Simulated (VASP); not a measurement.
Write the native input for VASP 6.6.1 that does the following.

```yaml
Task: single point
Functional: PBE
Potentials_or_basis: VASP PAW PBE potentials, release 64 (Pb_d, O, N, F)
Cutoff: 520 eV
k_mesh: 3 × 3 × 3
Occupations: methfessel-paxton, width 0.15 eV
Spin: no spin polarisation
Dipole_correction: no
Further_INCAR_settings: ALGO = Fast; EDIFF = 1e-06; NBANDS = 59
```

The structure of Pb2N2O7F2 lies in POSCAR:

```
Pb2N2O7F2
1.0
    4.7911170000      1.6823200000      0.7344390000
    0.1297450000      6.2594170000      0.2081920000
    0.3100460000      0.4250070000      6.4857400000
Pb O N F
2 7 2 2
Direct
    0.9180712808      0.3003081884      0.7579313824
    0.9589827217      0.5942567265      0.1795112342
    0.2752836797      0.3804611916      0.5891020844
    0.3317828083      0.5240981324      0.6291764282
    0.2621347907      0.0764721109      0.2120449023
    0.4271374229      0.5219117687      0.1579803944
    0.9583940156      0.8257171668      0.7733061068
    0.4972646079      0.9490869312      0.5892183733
    0.3967773538      0.7061610658      0.1968366219
    0.2742607825      0.9449965085      0.1081450185
    0.7908020168      0.7669198324      0.7656154246
    0.7220783029     -0.0061239446      0.0983432098
    0.9683109100      0.2208114315      0.3837945292
```

The cell was built by a generator and needn't be a form met in nature.

One way to write it, as run:

INCAR

```
SYSTEM = Pb2N2O7F2
PREC     = Accurate       ! precision mode
ENCUT    = 520            ! plane-wave cutoff, eV
EDIFF    = 1E-6           ! SCF threshold, eV
ISMEAR   = 1              ! smearing method
SIGMA    = 0.15           ! smearing width, eV
LREAL    = .False.        ! projectors in reciprocal space
LASPH    = .True.         ! aspherical terms in the spheres
NELM     = 100            ! most SCF steps
ALGO     = Fast           ! electronic algorithm
ISIF     = 2              ! what is computed and relaxed
LWAVE    = .False.        ! write WAVECAR
LCHARG   = .False.        ! write CHGCAR
GGA      = PE             ! functional
NBANDS   = 59             ! bands
```

KPOINTS

```
regular mesh
0
Gamma
  3 3 3
  0 0 0
```

Potentials or basis: VASP PAW PBE potentials, release 64 (Pb_d, O, N, F).

Run with:

```console
$ cat potpaw_PBE.64/Pb_d/POTCAR potpaw_PBE.64/O/POTCAR potpaw_PBE.64/N/POTCAR potpaw_PBE.64/F/POTCAR > POTCAR
$ mpirun -np 1 vasp_std > vasp.out
```

Results of the run:

| Property | Result |
| --- | --- |
| Pressure | 26.3 GPa |
| Largest force | 19.523 eV/Å |
| Band gap on the k mesh | none (metal or under the smearing width) |

Caveat: the k mesh is coarse (spacing up to 0.44 Å⁻¹), so the values aren't converged; the standard files for N, O and F lose accuracy on very short bonds; so large a pressure means that the cell lies far from this level's equilibrium, or that cutoff or potentials fall short.

Wall time 6.2 min on 1 thread of Intel(R) Xeon(R) Platinum 8375C CPU @ 2.90GHz (Ice Lake), with other jobs on the host, peak memory 0.37 GiB.
